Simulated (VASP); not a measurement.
All values below come from PBEsol GGA, VASP's PBE PAW potentials (set 64) (plane waves; VASP 6.6.1).

The input files of a VASP run:

**KPOINTS**
```
Automatic mesh
0
Gamma
13 13 5
0 0 0
```

File POSCAR:
```
HgO
8.7347780
  0.4125357015   0.0000000000   0.0000000000
 -0.2062678508   0.3572664324   0.0000000000
  0.0000000000   0.0000000000   0.9999999588
Hg O
3 3
direct
  0.7555359957   0.7555359957   0.0000000000
  0.2444640043   0.0000000000   0.6666670000
  1.0000000000   0.2444640043   0.3333330000
  0.4640753457   0.4640753457   0.5000000000
  0.5359246543   0.0000000000   0.1666670000
  0.0000000000   0.5359246543   0.8333330000
```

**INCAR**
```
SYSTEM  =  HgO
PREC  =  Accurate; ENCUT  =  520; LREAL  =  .FALSE.
LASPH  =  .TRUE.; NBANDS  =  96
EDIFF  =  1E-7; NELM  =  100; ALGO  =  Normal
LMAXMIX  =  6
ISMEAR  =  0; SIGMA  =  0.01
GGA  =  PS
LWAVE  =  .FALSE.; LCHARG  =  .FALSE.; NEDOS  =  1001
LOPTICS  =  .TRUE.; CSHIFT  =  0.1
```

POTCAR, in this order: Hg O (PBE.64 set). Program: vasp_std.

The run wrote:

### OUTCAR
```
 ion  position               nearest neighbor table
   1  0.756  0.756  0.000-   6 2.05   5 2.05   6 2.83   5 2.83   5 2.89   6 2.89   2 3.29   3 3.29
                             2 3.78   3 3.78   3 3.78   2 3.78
   2  0.244  0.000  0.667-   6 2.05   4 2.05   6 2.83   4 2.83   6 2.89   4 2.89   1 3.29   3 3.29
                             1 3.78   1 3.78   3 3.78   3 3.78
   3  0.000  0.244  0.333-   5 2.05   4 2.05   5 2.83   4 2.83   5 2.89   4 2.89   1 3.29   2 3.29
                             1 3.78   1 3.78   2 3.78   2 3.78
   4  0.464  0.464  0.500-   3 2.05   2 2.05   3 2.83   2 2.83   2 2.89   3 2.89
   5  0.536  0.000  0.167-   3 2.05   1 2.05   3 2.83   1 2.83   3 2.89   1 2.89
   6  0.000  0.536  0.833-   2 2.05   1 2.05   2 2.83   1 2.83   2 2.89   1 2.89
  LATTYP: Found a hexagonal cell.
 ALAT       =     3.6034077701
 C/A-ratio  =     2.4240325262
 Subroutine PRICEL returns:
 Original cell was already a primitive cell.
 Subroutine GETGRP returns: Found  6 space group operations
The static configuration has the point symmetry C_2 .
 The point group associated with its full space group is D_3 .
The dynamic configuration has the point symmetry C_2 .
 Subroutine INISYM returns: Found  6 space group operations
 Subroutine IBZKPT returns following result:
 Found     91 irreducible k-points:

 Following reciprocal coordinates:
            Coordinates               Weight
  0.000000  0.000000  0.000000      1.000000
  0.076923 -0.000000  0.000000      6.000000
  0.153846 -0.000000  0.000000      6.000000
  0.230769 -0.000000  0.000000      6.000000
  0.307692 -0.000000  0.000000      6.000000
  0.384615 -0.000000  0.000000      6.000000
  0.461538 -0.000000  0.000000      6.000000
  0.076923  0.076923  0.000000      6.000000
  0.153846  0.076923  0.000000     12.000000
  0.230769  0.076923  0.000000     12.000000
  0.307692  0.076923  0.000000     12.000000
  0.384615  0.076923  0.000000     12.000000
  0.461538  0.076923  0.000000      6.000000
  0.153846  0.153846  0.000000      6.000000
  0.230769  0.153846  0.000000     12.000000
  0.307692  0.153846  0.000000     12.000000
  0.384615  0.153846  0.000000     12.000000
  0.230769  0.230769  0.000000      6.000000
  0.307692  0.230769  0.000000     12.000000
  0.384615  0.230769  0.000000      6.000000
  0.307692  0.307692  0.000000      6.000000
  0.000000  0.000000  0.200000      2.000000
  0.076923 -0.000000  0.200000      6.000000
  0.000000  0.076923  0.200000      6.000000
  0.153846 -0.000000  0.200000      6.000000
  0.000000  0.153846  0.200000      6.000000
  0.230769 -0.000000  0.200000      6.000000
  0.000000  0.230769  0.200000      6.000000
  0.307692 -0.000000  0.200000      6.000000
  0.000000  0.307692  0.200000      6.000000
  0.384615 -0.000000  0.200000      6.000000
  0.000000  0.384615  0.200000      6.000000
  0.461538 -0.000000  0.200000      6.000000
  0.000000  0.461538  0.200000      6.000000
  0.076923  0.076923  0.200000     12.000000
  0.153846  0.076923  0.200000     12.000000
 -0.076923  0.230769  0.200000     12.000000
  0.230769  0.076923  0.200000     12.000000
 -0.076923  0.307692  0.200000     12.000000
  0.307692  0.076923  0.200000     12.000000
   k-points           NKPTS =     91   k-points in BZ     NKDIM =     91   number of bands    NBANDS=     96
   number of dos      NEDOS =   1001   number of ions     NIONS =      6
   total plane-waves  NPLWV =  54880
   dimension x,y,z NGX =    28 NGY =   28 NGZ =   70
   dimension x,y,z NGXF=    56 NGYF=   56 NGZF=  140
   ions per type =               3   3
   PREC   = accura    normal or accurate (medium, high low for compatibility)
   ISTART =      0    job   : 0-new  1-cont  2-samecut
   ICHARG =      2    charge: 1-file 2-atom 10-const
   ISPIN  =      1    spin polarized calculation?
...
```

File OSZICAR:
```
       N       E                     dE             d eps       ncg     rms          rms(c)
DAV:   1     0.517461071795E+03    0.51746E+03   -0.21367E+04 17472   0.553E+02
DAV:   2     0.119014614482E+02   -0.50556E+03   -0.42095E+03 19344   0.191E+02
DAV:   3    -0.238790855559E+02   -0.35781E+02   -0.35005E+02 20360   0.565E+01
DAV:   4    -0.241204554326E+02   -0.24137E+00   -0.24125E+00 19928   0.474E+00
DAV:   5    -0.241207990356E+02   -0.34360E-03   -0.34360E-03 19968   0.159E-01    0.235E+01
DAV:   6    -0.196000665554E+02    0.45207E+01   -0.30140E+00 22656   0.178E+01    0.175E+01
DAV:   7    -0.193019329377E+02    0.29813E+00   -0.12212E+00 19584   0.360E+00    0.950E+00
DAV:   8    -0.192045841396E+02    0.97349E-01   -0.22215E-01 19472   0.145E+00    0.167E+00
DAV:   9    -0.192026356493E+02    0.19485E-02   -0.13057E-02 20416   0.353E-01    0.354E-01
DAV:  10    -0.192016028159E+02    0.10328E-02   -0.27773E-03 19440   0.173E-01    0.112E-01
DAV:  11    -0.192016658258E+02   -0.63010E-04   -0.30005E-04 20048   0.500E-02    0.233E-02
DAV:  12    -0.192016709979E+02   -0.51720E-05   -0.20021E-05 19928   0.126E-02    0.134E-02
DAV:  13    -0.192016718738E+02   -0.87596E-06   -0.87092E-07 19832   0.278E-03    0.177E-03
DAV:  14    -0.192016720737E+02   -0.19986E-06   -0.74739E-08 17832   0.998E-04    0.156E-03
DAV:  15    -0.192016720362E+02    0.37544E-07   -0.10076E-08 10912   0.341E-04
   1 F= -.19201672E+02 E0= -.19201672E+02  d E =-.104604E-27
 imaginary and real dielectric function
```

OUTCAR:
```
------------------------ aborting loop because EDIFF is reached ----------------------------------------
  FORCE on cell =-STRESS in cart. coord.  units (eV):
  Direction    XX          YY          ZZ          XY          YZ          ZX
  --------------------------------------------------------------------------------------
  Total       -0.0093799     -0.0093799      0.0178517      0.0000000     -0.0000000      0.0000000
  in kB       -0.1530021     -0.1530021      0.2911933      0.0000000     -0.0000000      0.0000000
  external PRESSURE =      -0.0049370 kB  Pullay stress =       0.0000000 kB
  volume of cell :       98.22
      direct lattice vectors                 reciprocal lattice vectors
     3.603407770  0.000000000  0.000000000     0.277515081  0.160223391  0.000000000
    -1.801703885  3.120642974  0.000000000     0.000000000  0.320446782  0.000000000
     0.000000000  0.000000000  8.734777640     0.000000000  0.000000000  0.114484883
  FREE ENERGIE OF THE ION-ELECTRON SYSTEM (eV)
  ---------------------------------------------------
  free  energy   TOTEN  =       -19.2016720362 eV

  energy  without entropy=      -19.2016720362  energy(sigma->0) =      -19.20167204

 plasma frequency squared (from intraband transitions) (eV^2)
  --------------------------------------------------------------------------------------
       0.000      -0.000       0.000
      -0.000       0.000      -0.000
       0.000      -0.000       0.000

 plasma frequency squared (from interband transitions, int dw w eps(2)(w)) (eV^2)
  --------------------------------------------------------------------------------------
     608.822       0.000      -0.000       0.000      -0.000       0.000
      -0.000      -0.000     608.822       0.000      -0.000      -0.000
      -0.000      -0.000      -0.000       0.000     603.253       0.000
```
(Selected blocks of OUTCAR.)

The dielectric response may not be converged in the k-mesh; for small gaps it tends to come out too large. Without a dispersion term in the relaxation, distances and binding between the weakly bound layers, chains or molecules are unreliable, and so is what depends on them.

The structure comes from a computed database's HgO entry (P3_221); how it stands against other phases isn't given here. It was relaxed first, which changed the volume by -9 %.
